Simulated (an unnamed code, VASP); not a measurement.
# Cross-check of NiS2 (1T-NiS2 3 layers, AA) between VASP and the unnamed code, part 2 of 2

One calculation is typed for both programs; each brings its own data sets. How far apart do they land? Of the first pair: The structure shown is the start of the unnamed-code relaxation below; VASP solves that cell, so the two are compared at the walk's first step.

VASP 6.6.1 and the unnamed code.

So far: The structure; the unnamed code: relaxation, PBE with D3(BJ).

## 3. VASP: single point, PBE with D3(BJ), start cell, pair 1

Level of this step: PBE with D3(BJ), no spin polarisation; plane waves and PAW (S, Ni) (VASP).

The same cell, functional, mesh and smearing now go to VASP, with its own data sets.

Lines of VASP's logs that name or quote its potential files are left out.

File INCAR:

```
SYSTEM = NiS2
PREC = Accurate
ENCUT = 520
EDIFF = 1E-06
NELM = 120
ISMEAR = -1
SIGMA = 0.05
LREAL = .FALSE.
ALGO = Normal
GGA = PE
IVDW = 12
NBANDS = 42
LASPH = .TRUE.
LORBIT = 11
LWAVE = .FALSE.
LCHARG = .FALSE.
ISIF = 2
LDIPOL = .TRUE.
IDIPOL = 3
DIPOL = 0.5 0.5 0.5
LVHAR = .TRUE.
GGA_COMPAT = .FALSE.
NELMDL = -8
KPAR = 2
```

File POSCAR:

```
NiS2
1.0
    3.3500000000      0.0000000000      0.0000000000
   -1.6750000000      2.9011850000      0.0000000000
    0.0000000000      0.0000000000     55.2122380000
S Ni
6 3
Direct
    0.6666667241      0.3333334482      0.3903120174
    0.3333332759      0.6666665518      0.4272134921
    0.6666667241      0.3333334482      0.4815492717
    0.3333332759      0.6666665518      0.5184507283
    0.6666667241      0.3333334482      0.5727865079
    0.3333332759      0.6666665518      0.6096879826
    0.0000000000      0.0000000000      0.4087627457
    0.0000000000      0.0000000000      0.5000000000
    0.0000000000      0.0000000000      0.5912372543
```

File KPOINTS:

```
Automatic mesh
0
Gamma
12 12 1
0 0 0
```

The projector-augmented-wave data sets are S and Ni (PBE family, release 64).

Run with:

```
$ mpirun -np 2 vasp_std
```

Numbers of over 12 decimals in the logs are rounded to 6 here.

The program printed:

```text
[banner, memory and clock lines left out]
running    2 mpi-ranks, on    1 nodes
 distrk:  each k-point on    1 cores,    2 groups
 distr:  one band on    1 cores,    1 groups

 POSCAR found type information on POSCAR S Ni
 POSCAR found :  2 types and       9 ions
 LDA part: xc-table for (Slater+PW92), standard interpolation
|                                                                             |
|           W    W    AA    RRRRR   N    N  II  N    N   GGGG   !!!           |
|           W    W   A  A   R    R  NN   N  II  NN   N  G    G  !!!           |
|           W    W  A    A  R    R  N N  N  II  N N  N  G       !!!           |
|           W WW W  AAAAAA  RRRRR   N  N N  II  N  N N  G  GGG   !            |
|           WW  WW  A    A  R   R   N   NN  II  N   NN  G    G                |
|           W    W  A    A  R    R  N    N  II  N    N   GGGG   !!!           |
|                                                                             |
|     One of the lattice vectors is very long (>50 A), but AMIN is rather     |
|     large. This can spoil convergence since charge sloshing might occur     |
|     along the long lattice vector. If problems with convergence are         |
|     observed, try to decrease AMIN to a smaller value (e.g. 0.01).          |
|     Note: This warning only applies if the self-consistency cycle is        |
|     used.                                                                   |
|                                                                             |

 POSCAR, INCAR and KPOINTS ok, starting setup
 FFT: planning ... GRIDC
 FFT: planning ... GRID_SOFT
 FFT: planning ... GRID
 WAVECAR not read
 entering main loop
       N       E                     dE             d eps       ncg     rms          rms(c)
DAV:   1     0.547993711714E+03    0.54799E+03   -0.24453E+04  1628   0.125E+03
DAV:   2     0.422097729509E+02   -0.50578E+03   -0.48768E+03  2084   0.289E+02
DAV:   3    -0.461216527735E+02   -0.88331E+02   -0.85268E+02  1998   0.130E+02
DAV:   4    -0.509312104447E+02   -0.48096E+01   -0.47509E+01  1970   0.342E+01
DAV:   5    -0.510789744083E+02   -0.14776E+00   -0.14721E+00  2286   0.603E+00
DAV:   6    -0.510823495779E+02   -0.33752E-02   -0.33739E-02  2136   0.810E-01
DAV:   7    -0.510824721436E+02   -0.12257E-03   -0.12256E-03  2438   0.157E-01
DAV:   8    -0.510824753294E+02   -0.31858E-05   -0.31855E-05  1944   0.196E-02    0.366E+01
DAV:   9    -0.732305338207E+02   -0.22148E+02   -0.17128E+02  2022   0.229E+02    0.670E+01
DAV:  10    -0.535010493079E+02    0.19729E+02   -0.30312E+01  1960   0.817E+01    0.367E+01
DAV:  11    -0.426597581001E+02    0.10841E+02   -0.42985E+01  2020   0.131E+02    0.148E+01
DAV:  12    -0.422983346310E+02    0.36142E+00   -0.15265E+01  2214   0.418E+01    0.624E+00
DAV:  13    -0.423240725794E+02   -0.25738E-01   -0.13616E+00  1880   0.723E+00    0.415E+00
DAV:  14    -0.423111554707E+02    0.12917E-01   -0.51311E-02  2520   0.321E+00    0.322E+00
[...]
DAV:  26    -0.422817201647E+02   -0.44026E-04   -0.50790E-06  1770   0.952E-03    0.623E-03
DAV:  27    -0.422817389788E+02   -0.18814E-04   -0.55644E-07  1298   0.365E-03    0.541E-03
DAV:  28    -0.422817561918E+02   -0.17213E-04   -0.77519E-07  1256   0.492E-03    0.334E-03
DAV:  29    -0.422817707754E+02   -0.14584E-04   -0.65408E-07  1240   0.261E-03    0.149E-03
DAV:  30    -0.422817724344E+02   -0.16590E-05   -0.77174E-08  1188   0.163E-03    0.182E-03
DAV:  31    -0.422817758995E+02   -0.34652E-05   -0.29799E-08  1094   0.150E-03    0.101E-03
DAV:  32    -0.422817793445E+02   -0.34449E-05   -0.68234E-08  1146   0.903E-04    0.713E-04
DAV:  33    -0.422817795748E+02   -0.23033E-06   -0.91592E-09  1112   0.579E-04
   1 F= -.45102376E+02 E0= -.45091480E+02  d E =-.217925E-01
```

From OUTCAR (step 3):

```text
ion  position               nearest neighbor table
   1  0.667  0.333  0.390-   7 2.19   7 2.19   7 2.19
   2  0.333  0.667  0.427-   7 2.19   7 2.19   7 2.19
   3  0.667  0.333  0.482-   8 2.19   8 2.19   8 2.19
   4  0.333  0.667  0.518-   8 2.19   8 2.19   8 2.19
   5  0.667  0.333  0.573-   9 2.19   9 2.19   9 2.19
   6  0.333  0.667  0.610-   9 2.19   9 2.19   9 2.19
   7  0.000  0.000  0.409-   1 2.19   2 2.19   1 2.19   1 2.19   2 2.19   2 2.19
   8  0.000  0.000  0.500-   4 2.19   3 2.19   3 2.19   4 2.19   3 2.19   4 2.19
   9  0.000  0.000  0.591-   6 2.19   5 2.19   6 2.19   6 2.19   5 2.19   5 2.19

  LATTYP: Found a hexagonal cell.
 ALAT       =     3.3500000000
 C/A-ratio  =    16.4812650746

 Subroutine GETGRP returns: Found 12 space group operations
 (whereof 12 operations were pure point group operations)

The static configuration has the point symmetry D_3d.

 Found     19 irreducible k-points:

   k-points           NKPTS =     19   k-points in BZ     NKDIM =     19   number of bands    NBANDS=     42

   dimension x,y,z NGX =    28 NGY =   28 NGZ =  420
   dimension x,y,z NGXF=    56 NGYF=   56 NGZF=  840

   ENCUT  =  520.0 eV  38.22 Ry    6.18 a.u.   6.23  6.23102.66*2*pi/ulx,y,z

   NELECT =      66.0000    total number of electrons

 k-points in reciprocal lattice and weights: Automatic mesh
   0.00000000  0.00000000  0.00000000       0.007
   0.08333333 -0.00000000  0.00000000       0.042
   0.16666667  0.00000000  0.00000000       0.042
   0.25000000  0.00000000  0.00000000       0.042
   0.33333333  0.00000000  0.00000000       0.042
   0.41666667  0.00000000  0.00000000       0.042
   0.50000000  0.00000000  0.00000000       0.021
   0.08333333  0.08333333  0.00000000       0.042
   0.16666667  0.08333333  0.00000000       0.083
[...]
0.33333333  0.25000000  0.00000000       0.083
   0.33333333  0.33333333  0.00000000       0.014

 dipolmoment           0.000000      0.000000     -0.000000 electrons x Angstroem

 average (electrostatic) potential at core
       1 -94.3983       2 -94.4817       3 -94.5378       4 -94.5378       5 -94.4817
       6 -94.3983       7 -94.8605       8 -94.9052       9 -94.8605

 E-fermi :  -1.9579

 k-point     1 :       0.0000    0.0000    0.0000
  band No.  band energies     occupation
    ...
     29      -2.8447      2.00000
     30      -2.8333      2.00000
     31      -2.8333      2.00000
     32      -2.7065      2.00000
     33      -2.1491      1.95724
     34      -0.7698      0.00000
     35      -0.7698      0.00000
     36      -0.6685      0.00000
     37      -0.6685      0.00000
     38      -0.6369      0.00000
    ...

 k-point     2 :       0.0833   -0.0000    0.0000
  band No.  band energies     occupation
    ...
     29      -3.0589      2.00000
     30      -2.9622      2.00000
     31      -2.9456      2.00000
     32      -2.5235      1.99998
     33      -2.0342      1.64285
     34      -1.0913      0.00000
     35      -0.9625      0.00000
     36      -0.9047      0.00000
     37      -0.7977      0.00000
     38      -0.6863      0.00000
    ...

 k-point     3 :       0.1667    0.0000    0.0000
  band No.  band energies     occupation
    ...
     29      -3.3033      2.00000
     30      -3.2809      2.00000
     31      -2.9327      2.00000
     32      -2.3822      1.99959
     33      -1.9529      0.94966
     34      -1.6593      0.00508
     35      -1.5616      0.00072
     36      -1.4777      0.00013
     37      -0.8272      0.00000
     38      -0.6938      0.00000
    ...

 Edisp (eV)   -2.82060

  Total       7.85523     7.85523     9.62905     0.00000     0.00000     0.00000
  in kB      23.45383    23.45383    28.75005     0.00000     0.00000     0.00000
  external pressure =       25.22 kB  Pullay stress =        0.00 kB

  energy-cutoff  :      520.00
  volume of cell :      536.61
      direct lattice vectors                 reciprocal lattice vectors
     3.350000000  0.000000000  0.000000000     0.298507463  0.172343370  0.000000000
    -1.675000000  2.901185000  0.000000000     0.000000000  0.344686740  0.000000000
     0.000000000  0.000000000 55.212238000     0.000000000  0.000000000  0.018111927

 POSITION                                       TOTAL-FORCE (eV/Angst)
 -----------------------------------------------------------------------------------
      1.67500      0.96706     21.55000         0.000000     -0.000000     -1.908945
      0.00000      1.93412     23.58741         0.000000     -0.000000      1.887846
      1.67500      0.96706     26.58741         0.000000      0.000000     -1.899975
      0.00000      1.93412     28.62483        -0.000000     -0.000000      1.899975
      1.67500      0.96706     31.62482        -0.000000      0.000000     -1.887846
      0.00000      1.93412     33.66224         0.000000      0.000000      1.908945
      0.00000      0.00000     22.56871        -0.000000     -0.000000      0.214022
      0.00000      0.00000     27.60612        -0.000000      0.000000     -0.000000
      0.00000      0.00000     32.64353        -0.000000      0.000000     -0.214022
 -----------------------------------------------------------------------------------
    total drift:                               -0.000000     -0.000000      0.000000

  FREE ENERGIE OF THE ION-ELECTRON SYSTEM (eV)
  ---------------------------------------------------
  free  energy   TOTEN  =       -45.1023764338 eV

  energy  without entropy=      -45.0805839329  energy(sigma->0) =      -45.09148018

 vacuum level on the upper side and lower side of the slab         3.223         3.223

 total charge
# of ion       s       p       d       tot
------------------------------------------
    1        1.371   2.297   0.000   3.668
    2        1.374   2.290   0.000   3.664
    3        1.375   2.288   0.000   3.663
    4        1.375   2.288   0.000   3.663
    5        1.374   2.290   0.000   3.664
    6        1.371   2.297   0.000   3.668
    7        0.532   0.802   8.378   9.712
    8        0.532   0.801   8.383   9.716
    9        0.532   0.802   8.378   9.712
--------------------------------------------------
tot          9.838  16.154  25.140  51.131

[... 3 further parts left out ...]
```

This run has no spin polarisation, so a moment on Ni, if there is one, isn't seen.

## 4. Comparison

Known differences besides the potentials themselves: the unnamed code cuts the interaction across the vacuum, VASP repeats the sheet with a dipole correction (LDIPOL); the data sets hold 90 valence electrons in the unnamed code (on its PAW soft_1 files) and 66 in VASP; the cutoff is 420 eV in the unnamed code and 520 eV in VASP. Total energies have different zeros and are not compared.

Forces (eV/Å; atoms numbered as in POSCAR):

| atom | unnamed code x, y, z | VASP x, y, z |
| --- | --- | --- |
| S1 | 0.000, 0.000, -1.951 | 0.000, 0.000, -1.909 |
| S2 | 0.000, 0.000, 1.924 | 0.000, 0.000, 1.888 |
| S3 | 0.000, 0.000, -1.935 | 0.000, 0.000, -1.900 |
| S4 | 0.000, 0.000, 1.935 | 0.000, 0.000, 1.900 |
| S5 | 0.000, 0.000, -1.924 | 0.000, 0.000, -1.888 |
| S6 | 0.000, 0.000, 1.951 | 0.000, 0.000, 1.909 |
| Ni7 | 0.000, 0.000, 0.214 | 0.000, 0.000, 0.214 |
| Ni8 | 0.000, 0.000, 0.000 | 0.000, 0.000, 0.000 |
| Ni9 | 0.000, 0.000, -0.214 | 0.000, 0.000, -0.214 |

The forces differ by 18 meV/Å r.m.s., which is 2.0 % of the r.m.s. force of 0.897 eV/Å (both taken over all components). Where the cell holds vacuum, a pressure given here is an average over it and none of the material.

## 5. The unnamed code: relaxation, PBE with D3(BJ)

This run makes the geometry at which the two programs are then compared.

The structure compared here is the end of the unnamed-code relaxation.

This is the run of step 2 again, met here at its other cell.

## 6. VASP: single point, PBE with D3(BJ), relaxed cell, pair 2

The same cell, functional, mesh and smearing now go to VASP, with its own data sets.

INCAR is that of step 3.

File POSCAR:

```
NiS2
1.0
    3.3496289386      0.0000000000      0.0000000000
   -1.6748144693      2.9008637541      0.0000000000
    0.0000000000      0.0000000000     55.2122382174
S Ni
6 3
Direct
    0.6666666667      0.3333333333      0.3976999180
    0.3333333333      0.6666666667      0.4397594104
    0.6666666667      0.3333333333      0.4790067944
    0.3333333333      0.6666666667      0.5209932056
    0.6666666667      0.3333333333      0.5602405896
    0.3333333333      0.6666666667      0.6023000820
    0.0000000000      0.0000000000      0.4190662173
    0.0000000000      0.0000000000      0.5000000000
    0.0000000000      0.0000000000      0.5809337827
```

KPOINTS is that of step 3.

Run with:

```
$ mpirun -np 2 vasp_std
```

The program printed:

```text
[banner, memory and clock lines left out]
running    2 mpi-ranks, on    1 nodes
[...]
LDA part: xc-table for (Slater+PW92), standard interpolation
 [... a notice as in an earlier step ...]

 POSCAR, INCAR and KPOINTS ok, starting setup
[...]
entering main loop
       N       E                     dE             d eps       ncg     rms          rms(c)
DAV:   1     0.538894271972E+03    0.53889E+03   -0.24387E+04  1612   0.125E+03
DAV:   2     0.422406360638E+02   -0.49665E+03   -0.47523E+03  2010   0.289E+02
DAV:   3    -0.467657471438E+02   -0.89006E+02   -0.85433E+02  2146   0.130E+02
DAV:   4    -0.514746806724E+02   -0.47089E+01   -0.45501E+01  1932   0.317E+01
[...]
DAV:  34    -0.429805912560E+02   -0.15547E-05   -0.42752E-08  1178   0.126E-03    0.172E-03
DAV:  35    -0.429805924904E+02   -0.12344E-05   -0.23071E-08  1064   0.123E-03    0.154E-03
DAV:  36    -0.429805928066E+02   -0.31622E-06   -0.20284E-08  1112   0.127E-03
   1 F= -.46072243E+02 E0= -.46051529E+02  d E =-.414286E-01
```

Hardware: 2 MPI ranks of AMD EPYC 9R45 (Zen 5), shared host.

From OUTCAR (step 6):

```text
 Edisp (eV)   -3.09165

  Total      -0.17234    -0.17234    -0.15894    -0.00000     0.00000     0.00000
  in kB      -0.51468    -0.51468    -0.47465    -0.00000     0.00000     0.00000
  external pressure =       -0.50 kB  Pullay stress =        0.00 kB

 POSITION                                       TOTAL-FORCE (eV/Angst)
 -----------------------------------------------------------------------------------
      1.67481      0.96695     21.95790        -0.000000     -0.000000      0.018554
     -0.00000      1.93391     24.28010        -0.000000     -0.000000     -0.002962
      1.67481      0.96695     26.44704         0.000000      0.000000     -0.001475
     -0.00000      1.93391     28.76520        -0.000000     -0.000000      0.001475
      1.67481      0.96695     30.93214         0.000000      0.000000      0.002962
     -0.00000      1.93391     33.25434         0.000000      0.000000     -0.018554
      0.00000      0.00000     23.13758        -0.000000      0.000000     -0.008526
      0.00000      0.00000     27.60612         0.000000      0.000000     -0.000000
      0.00000      0.00000     32.07465         0.000000     -0.000000      0.008526
 -----------------------------------------------------------------------------------
    total drift:                               -0.000000      0.000000      0.000000

  FREE ENERGIE OF THE ION-ELECTRON SYSTEM (eV)
  ---------------------------------------------------
  free  energy   TOTEN  =       -46.0722430926 eV

  energy  without entropy=      -46.0308145217  energy(sigma->0) =      -46.05152881

[... 1 part as in an earlier step ...]

[... 2 further parts left out ...]
[key lines of the parts left out:]
E-fermi :  -2.2872
```

## 7. Side by side

What differs besides the data sets and the points named for the pairs above, as far as they apply: the data sets hold 90 valence electrons in the unnamed code (on its PAW soft_1 files) and 66 in VASP. Total energies have different zeros and are not compared.

The largest component of a force difference here is 19 meV/Å. Where the cell holds vacuum, a pressure given here is an average over it and none of the material.

## 8. Results

```json
{
 "r.m.s. force difference (single point, PBE with D3(BJ), start cell, pair 1)": "2.0 % of the r.m.s. force",
 "r.m.s. force difference (single point, PBE with D3(BJ), relaxed cell, pair 2)": "5.8 meV/Å"
}
```

What this shows: The r.m.s. force difference is 2.0 % of the r.m.s. force (single point, PBE with D3(BJ), start cell, pair 1), within the 3 % picked in this series as the mark of a large difference. The data sets hold unlike numbers of valence electrons (90 in the unnamed code and 66 in VASP), so part of the differences may come from the potentials. Such differences can come from data sets, numerical settings and the points named under the comparisons, not from the functional's error against experiment.

[Lines on the potential files, build, host, timing and source positions are cut from VASP's logs without a mark.]

[Logs are printed without paths, hosts, clocks, repeated set-up lines and the standing remarks that a program may print on its own settings, such as how far it seeks lower states.]

[Hosts, paths, dates, database ids (printed as entryN), source tags and the programs' standing remarks are cut or masked in the printed files.]

[VASP runs that did not converge can be left out without a line of their own.]
